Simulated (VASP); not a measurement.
VASP runs on Ti$_{2}$Ag (space group I4/mmm) share one base input (PBEsol GGA, plane waves, VASP's PBE PAW potentials (set 64)) and change the settings named in each case.

KPOINTS:
```
Automatic mesh
0
Gamma
11 11 11
0 0 0
```

### POSCAR
```
Ti2Ag
1
   -1.5031490000     1.5031490000     6.0343380000
    1.5031490000    -1.5031490000     6.0343380000
    1.5031490000     1.5031490000    -6.0343380000
Ti Ag
2 1
Direct
  0.3284900000   0.3284900000   0.0000000000
  0.6715100000   0.6715100000   0.0000000000
  0.0000000000   0.0000000000   0.0000000000
```

**INCAR**
```
! general
SYSTEM  = Ti2Ag
PREC    = Accurate
ENCUT   = 300
LREAL   = .FALSE.
LASPH   = .TRUE.

! electronic loop
EDIFF   = 1E-6
NELM    = 100
ALGO    = Normal
LMAXMIX = 4

! smearing
ISMEAR  = 0
SIGMA   = 0.272

! functional
GGA     = PS

! ions
ISIF    = 2

! output
LWAVE   = .FALSE.
LCHARG  = .FALSE.
```

POTCAR, in this order: Ti_sv Ag (PBE.64 set). Program: vasp_std.

```csv
change,E(σ→0) (eV/atom),pressure (GPa),largest force (eV/Å),−TS (eV)
base run,-6.6873,-9.54,0.079,-0.0847
"GGA removed, POTCAR Ti_sv Ag (LDA.64 set)",?,?,?,?
"GGA_COMPAT = .FALSE., LNONCOLLINEAR = .TRUE., LSORBIT = .TRUE., MAGMOM = 0.0 0.0 0.0 0.0 0.0 0.0 0.0 0.0 0.0, program vasp_ncl",-6.7010,-9.58,0.072,-0.0847
KPOINTS 1×1×1 Γ-centred mesh,?,?,?,?
```

**Question.** Complete the blanks.

**Answer.** 
- GGA removed, POTCAR Ti_sv Ag (LDA.64 set), E(σ→0) (eV/atom): -6.9455
- GGA removed, POTCAR Ti_sv Ag (LDA.64 set), pressure (GPa): -13.13
- GGA removed, POTCAR Ti_sv Ag (LDA.64 set), largest force (eV/Å): 0.107
- GGA removed, POTCAR Ti_sv Ag (LDA.64 set), −TS (eV): -0.0879
- KPOINTS 1×1×1 Γ-centred mesh, E(σ→0) (eV/atom): -8.9396
- KPOINTS 1×1×1 Γ-centred mesh, pressure (GPa): -10.79
- KPOINTS 1×1×1 Γ-centred mesh, largest force (eV/Å): 0.820
- KPOINTS 1×1×1 Γ-centred mesh, −TS (eV): -0.2434

Energies of different potentials or functionals have different zeros. The 1×1×1 mesh is far too coarse for this metal, so its row shows sampling error, not properties of the crystal. The pressures include Pulay stress from the 300 eV cutoff.

The structure comes from a computed database's Ti2Ag entry (I4/mmm); how it stands against other phases isn't given here. The cell was not relaxed at this level, forces remain on its atoms, its lattice was scaled by up to 2.5 %. The electron count is odd and the run is not spin-polarised, which forces a metal.
